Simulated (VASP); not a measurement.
# ScPt (P6_3/mmc) in VASP: further runs

ScPt is run at these levels: PBE, PBE+U; tasks: single point.

Program: VASP 6.6.1. These are calculated values, not measurements. Logs are shortened: lines on timing, memory, paths and dates and some standing lists are left out, and cuts for length are marked.

## Step 1: The cell of the first run

The structure is hexagonal, space group P6_3/mmc (No. 194). The conventional cell has a = 3.581 Å, b = 3.581 Å, c = 5.851 Å, α = 90.00°, β = 90.00°, γ = 120.00°. Within 3.3 Å of Sc (site symmetry -3m) lie 6 Pt at 2.53 Å and 2 Sc at 2.93 Å. Within 3.3 Å of Pt (site symmetry -6m2) lie 6 Sc at 2.53 Å.

## Step 2: Single point, PBE

Contents of INCAR:

```
SYSTEM = ScPt
PREC     = Accurate       ! precision mode
ENCUT    = 500            ! plane-wave cutoff, eV
EDIFF    = 1E-6           ! SCF threshold, eV
ISMEAR   = -1             ! smearing method
SIGMA    = 0.1            ! smearing width, eV
LREAL    = .False.        ! projectors in reciprocal space
LASPH    = .True.         ! aspherical terms in the spheres
NELM     = 120            ! most SCF steps
ALGO     = Normal         ! electronic algorithm
ISIF     = 2              ! what is computed and relaxed
LWAVE    = .False.        ! write WAVECAR
LCHARG   = .True.         ! write CHGCAR
GGA      = PE             ! functional
LELF     = .True.         ! ELF
LVHAR    = .True.       
NBANDS   = 29             ! bands
GGA_COMPAT= .False.
```

Contents of KPOINTS:

```
regular mesh
0
Gamma
  6 6 3
  0 0 0
```

Contents of POSCAR:

```
ScPt
1.0
    3.5812620000      0.0000000000      0.0000000000
   -1.7906310000      3.1014670000      0.0000000000
    0.0000000000      0.0000000000      5.8514800000
Sc Pt
2 2
Direct
    0.0000000000      0.0000000000      0.0000000000
    0.0000000000      0.0000000000      0.5000000000
    0.3333300000      0.6666700000      0.2500000000
    0.6666600000      0.3333300000      0.7500000000
```

Potentials or basis: VASP PAW PBE potentials, release 64 (Sc_sv, Pt).

Command:

```sh
$ cat potpaw_PBE.64/Sc_sv/POTCAR potpaw_PBE.64/Pt/POTCAR > POTCAR
$ mpirun -np 1 vasp_std > vasp.out
```

OUTCAR:

```text
SYSTEM = ScPt
   PREC = Accurate
   ENCUT = 500
   EDIFF = 1E-6
   ISMEAR = -1
   LREAL = .False.
   LASPH = .True.
   NELM = 120
   ISIF = 2
   GGA = PE

 ion  position               nearest neighbor table
   1  0.000  0.000  0.000-   3 2.53   4 2.53   4 2.53   3 2.53   4 2.53   3 2.53   2 2.93   2 2.93

   2  0.000  0.000  0.500-   3 2.53   4 2.53   4 2.53   3 2.53   4 2.53   3 2.53   1 2.93   1 2.93

   3  0.333  0.667  0.250-   1 2.53   2 2.53   1 2.53   2 2.53   1 2.53   2 2.53
   4  0.667  0.333  0.750-   1 2.53   2 2.53   1 2.53   2 2.53   1 2.53   2 2.53

  LATTYP: Found a hexagonal cell.
 ALAT       =     3.5812620000
 C/A-ratio  =     1.6339156420

  Lattice vectors:

 A1 = (   3.5812620000,   0.0000000000,   0.0000000000)
 A2 = (  -1.7906310000,   3.1014670000,   0.0000000000)
 A3 = (   0.0000000000,   0.0000000000,   5.8514800000)

Analysis of symmetry for initial positions (statically):
=====================================================================
 Subroutine PRICEL returns:
 Original cell was already a primitive cell.

 Routine SETGRP: Setting up the symmetry group for a
 hexagonal supercell.

 Subroutine GETGRP returns: Found  4 space group operations
 (whereof  2 operations were pure point group operations)
 out of a pool of 24 trial point group operations.

The static configuration has the point symmetry C_2 .
 The point group associated with its full space group is C_2v.

Analysis of symmetry for dynamics (positions and initial velocities):
=====================================================================
 Subroutine PRICEL returns:
 Original cell was already a primitive cell.

 Routine SETGRP: Setting up the symmetry group for a
 hexagonal supercell.

 Subroutine GETGRP returns: Found  4 space group operations
 (whereof  2 operations were pure point group operations)
 out of a pool of 24 trial point group operations.

The dynamic configuration has the point symmetry C_2 .
 The point group associated with its full space group is C_2v.

 Subroutine INISYM returns: Found  4 space group operations
 (whereof  2 operations are pure point group operations),
 and found     1 'primitive' translations

----------------------------------------------------------------------------------------

                                     Primitive cell

  volume of cell :      64.9934

  direct lattice vectors                    reciprocal lattice vectors
     3.581262000  0.000000000  0.000000000     0.279231176  0.161214032  0.000000000
    -1.790631000  3.101467000  0.000000000     0.000000000  0.322428064  0.000000000
     0.000000000  0.000000000  5.851480000     0.000000000  0.000000000  0.170896935

  length of vectors
     3.581262000  3.581264711  5.851480000     0.322428308  0.322428064  0.170896935

  position of ions in fractional coordinates (direct lattice)
     0.000000000  0.000000000  0.000000000
     0.000000000  0.000000000  0.500000000
     0.333330000  0.666670000  0.250000000
     0.666660000  0.333330000  0.750000000

  ion indices of the primitive-cell ions
   primitive index   ion index
                 1           1
                 2           2
                 3           3
                 4           4

----------------------------------------------------------------------------------------

 KPOINTS: regular mesh

Automatic generation of k-mesh.
 Grid dimensions read from file:
 generate k-points for:    6    6    3

 Generating k-lattice:

  Cartesian coordinates                     Fractional coordinates (reciprocal lattice)
     0.046538529  0.026869005  0.000000000     0.166666667  0.000000000  0.000000000
     0.000000000  0.053738011  0.000000000     0.000000000  0.166666667  0.000000000
     0.000000000  0.000000000  0.056965645     0.000000000  0.000000000  0.333333333

  Length of vectors
     0.053738051  0.053738011  0.056965645

  Shift w.r.t. Gamma in fractional coordinates (k-lattice)
     0.000000000  0.000000000  0.000000000

 Subroutine IBZKPT returns following result:
 ===========================================

 Found     26 irreducible k-points:

 Following reciprocal coordinates:
            Coordinates               Weight
  0.000000  0.000000  0.000000      1.000000
  0.166667  0.000000  0.000000      4.000000
  0.000000  0.166667  0.000000      2.000000
  0.333333  0.000000  0.000000      4.000000
  0.000000  0.333333  0.000000      2.000000
  0.500000 -0.000000  0.000000      2.000000
[... 16 lines left out ...]
  0.333333  0.166667  0.333333      8.000000
 -0.166667  0.500000  0.333333      8.000000
 [... further k-points ...]
   k-points           NKPTS =     26   k-points in BZ     NKDIM =     26   number of bands    NBANDS=     29
   number of dos      NEDOS =    301   number of ions     NIONS =      4
   total plane-waves  NPLWV =  37632
   dimension x,y,z NGX =    28 NGY =   28 NGZ =   48
   dimension x,y,z NGXF=    56 NGYF=   56 NGZF=   96
   ions per type =               2   2
   NGX,Y,Z   is equivalent  to a cutoff of  13.00, 13.00, 13.64 a.u.
   NGXF,Y,Z  is equivalent  to a cutoff of  26.00, 26.00, 27.27 a.u.
 SYSTEM =  ScPt
   PREC   = accura    normal or accurate (medium, high low for compatibility)
   ISTART =      0    job   : 0-new  1-cont  2-samecut
   ICHARG =      2    charge: 1-file 2-atom 10-const
   ISPIN  =      1    spin polarized calculation?
   LNONCOLLINEAR =      F non collinear calculations
   LSORBIT =      F    spin-orbit coupling
   LASPH  =      T    aspherical Exc in radial PAW
   ENCUT  =  500.0 eV  36.75 Ry    6.06 a.u.   6.53  6.53 10.67*2*pi/ulx,y,z
   NELM   =    120;   NELMIN=  2; NELMDL= -5     # of ELM steps
   EDIFF  = 0.1E-05   stopping-criterion for ELM
   LREAL  =      F    real-space projection
   EDIFFG = 0.1E-04   stopping-criterion for IOM
   NSW    =      0    number of steps for IOM
   IBRION =     -1    ionic relax: 0-MD 1-quasi-New 2-CG
   NFREE  =      0    steps in history (QN), initial steepest desc. (CG)
   ISIF   =      2    stress and relaxation
   ISYM   =      2    0-nonsym 1-usesym 2-fastsym
   POTIM  = 0.5000    time-step for ionic-motion
   TEBEG  =    0.0;   TEEND  =   0.0 temperature during run
   PSTRESS=    0.0 pullay stress
   NELECT =      42.0000    total number of electrons
   NUPDOWN=      -1.0000    fix difference up-down
   EMIN   =  10.00;   EMAX   =-10.00  energy-range for DOS
   EFERMI =   0.00;   METHOD = LEGACY
   ISMEAR =    -1;   SIGMA  =   0.10  broadening in eV -4-tet -1-fermi 0-gaus
   EFERMI_NEDOS =   21; number of points for ismear=-14 and -15
   IALGO  =     38    algorithm
   IMIX   =      4    mixing-type and parameters
     AMIX     =   0.40;   BMIX     =  1.00
     AMIX_MAG =   1.60;   BMIX_MAG =  1.00
  volume/ion in A,a.u.               =      16.25       109.65
  Fermi-wavevector in a.u.,A,eV,Ry     =   1.415364  2.674651 27.255958  2.003256
  Thomas-Fermi vector in A             =   2.536811
   LORBIT       =      0    0 simple, 1 ext, 2 COOP (PROOUT), +10 PAW based schemes
   GGA     = PE    functional components
   LHFCALC =     F    Hartree Fock is set to
   AEXX    =    0.0000 exact exchange contribution
   IVDW    =     0    specifies the selected vdW correction
   LEPSILON=     F    determine dielectric tensor
   LRPA    =     F    only Hartree local field effects (RPA)
 non-spin polarized calculation
  energy-cutoff  :      500.00
  volume of cell :       64.99
 maximum number of plane-waves:      1672
 NGX is ok and might be reduce to    28
   NGX = 13   NGY = 13   NGZ = 21

 number of electron      41.9999995 magnetization

 Free energy of the ion-electron system (eV)
  ---------------------------------------------------
  ext. energy  EPLUGINS =         0.00000000
  ---------------------------------------------------
  free energy    TOTEN  =       -26.65687652 eV

  energy without entropy =      -26.60265088  energy(sigma->0) =      -26.62976370

 E-fermi :   8.5208     XC(G=0): -12.2220

 val. band max:        8.4129992268   @ k =   0.5000   0.3333   0.3333
 cond. band min:       8.7387091700   @ k =   0.1667   0.0000   0.3333
 fundamental gap:      0.3257099433
 Fermi energy:         8.5207708156

 k-point     1 :       0.0000    0.0000    0.0000
  band No.  band energies     occupation
      1     -40.3617      2.00000
      2     -40.2717      2.00000
      3     -19.4776      2.00000
      4     -19.0503      2.00000
      5     -19.0503      2.00000
      6     -18.9901      2.00000
[... 21 lines left out ...]
     28      12.8424      0.00000
     29      14.0086      0.00000

 k-point     2 :       0.1667    0.0000    0.0000
  band No.  band energies     occupation
      1     -40.3562      2.00000
      2     -40.2707      2.00000
      3     -19.4623      2.00000
      4     -19.0934      2.00000
      5     -19.0541      2.00000
      6     -19.0166      2.00000
[... 21 lines left out ...]
     28      12.3928      0.00000
     29      13.0273      0.00000

 k-point     3 :       0.0000    0.1667    0.0000
  band No.  band energies     occupation
      1     -40.3562      2.00000
      2     -40.2707      2.00000
      3     -19.4623      2.00000
      4     -19.0934      2.00000
      5     -19.0542      2.00000
      6     -19.0166      2.00000
[... 21 lines left out ...]
     28      12.3928      0.00000
     29      13.0273      0.00000

 k-point     4 :       0.3333    0.0000    0.0000
  band No.  band energies     occupation
      1     -40.3450      2.00000
      2     -40.2687      2.00000
      3     -19.4328      2.00000
      4     -19.1767      2.00000
      5     -19.0698      2.00000
      6     -19.0619      2.00000
[... 21 lines left out ...]
     28      12.0630      0.00000
     29      12.0935      0.00000

 k-point     5 :       0.0000    0.3333    0.0000
  band No.  band energies     occupation
      1     -40.3450      2.00000
      2     -40.2687      2.00000
      3     -19.4328      2.00000
      4     -19.1767      2.00000
      5     -19.0698      2.00000
      6     -19.0619      2.00000
[... 21 lines left out ...]
     28      12.0629      0.00000
     29      12.0935      0.00000
[... 510 lines left out ...]
     28      12.3336      0.00000
     29      12.4466      0.00000

 k-point    22 :      -0.3333    0.1667    0.3333
  band No.  band energies     occupation
      1     -40.3283      2.00000
      2     -40.2890      2.00000
      3     -19.2858      2.00000
      4     -19.1261      2.00000
      5     -19.0784      2.00000
      6     -19.0546      2.00000
[... 21 lines left out ...]
     28      12.3336      0.00000
     29      12.4467      0.00000

 k-point    23 :       0.3333    0.1667    0.3333
  band No.  band energies     occupation
      1     -40.3216      2.00000
      2     -40.2857      2.00000
      3     -19.2696      2.00000
      4     -19.1689      2.00000
      5     -19.1201      2.00000
      6     -19.0732      2.00000
[... 21 lines left out ...]
     28      12.0412      0.00000
     29      12.7139      0.00000

 k-point    24 :      -0.1667    0.5000    0.3333
  band No.  band energies     occupation
      1     -40.3216      2.00000
      2     -40.2857      2.00000
      3     -19.2696      2.00000
      4     -19.1689      2.00000
      5     -19.1201      2.00000
      6     -19.0732      2.00000
[... 21 lines left out ...]
     28      12.0412      0.00000
     29      12.7141      0.00000

 [... further k-points ...]

------------------------ aborting loop because EDIFF is reached ----------------------------------------

  FORCE on cell =-STRESS in cart. coord.  units (eV):
  Direction    XX          YY          ZZ          XY          YZ          ZX
  --------------------------------------------------------------------------------------
  -------------------------------------------------------------------------------------
  Total       14.9161240     14.9154826     20.0373046      0.0000000      0.0000000      0.0000000
  in kB      367.7033465    367.6875353    493.9476208      0.0000000      0.0000000      0.0000000
  external PRESSURE =     409.7795009 kB  Pullay stress =       0.0000000 kB

 VOLUME and BASIS-vectors are now :
 -----------------------------------------------------------------------------
  energy-cutoff  :      500.00
  volume of cell :       64.99
      direct lattice vectors                 reciprocal lattice vectors
     3.581262000  0.000000000  0.000000000     0.279231176  0.161214032  0.000000000
    -1.790631000  3.101467000  0.000000000     0.000000000  0.322428064  0.000000000
     0.000000000  0.000000000  5.851480000     0.000000000  0.000000000  0.170896935

 POSITION                                       TOTAL-FORCE (eV/Angst)
 -----------------------------------------------------------------------------------
      0.00000      0.00000      0.00000        -0.000228      0.000000      0.000000
      0.00000      0.00000      2.92574        -0.000228      0.000000      0.000000
     -0.00002      2.06766      1.46287         0.000228     -0.000143      0.000000
      1.79061      1.03381      4.38861         0.000228      0.000143      0.000000
 -----------------------------------------------------------------------------------
    total drift:                               -0.000052      0.000000     -0.000000

  FREE ENERGIE OF THE ION-ELECTRON SYSTEM (eV)
  ---------------------------------------------------
  free  energy   TOTEN  =       -26.6568765238 eV

  energy  without entropy=      -26.6026508849  energy(sigma->0) =      -26.62976370
```

Wall time 38 s (1 thread of Intel Xeon (Emerald Rapids), shared host); peak memory 0.21 GiB.

What came out:

| Property | Result |
| --- | --- |
| Free energy | -26.6569 eV |
| Pressure | 41.0 GPa |
| Band gap on the k mesh | zero (bands 21 and 22 overlap by 1.82 eV) |

Stress tensor (GPa, compression positive):
```
36.77  0.00  0.00
 0.00 36.77  0.00
 0.00  0.00 49.39
```

Caveat: the stress differs along the axes, from 37 to 49 GPa; spin-orbit coupling is left out, which moves the levels of the heavy elements.

[end of part 1 of 2]

The gap in the log of VASP goes by the Fermi energy; the results here count the filled bands.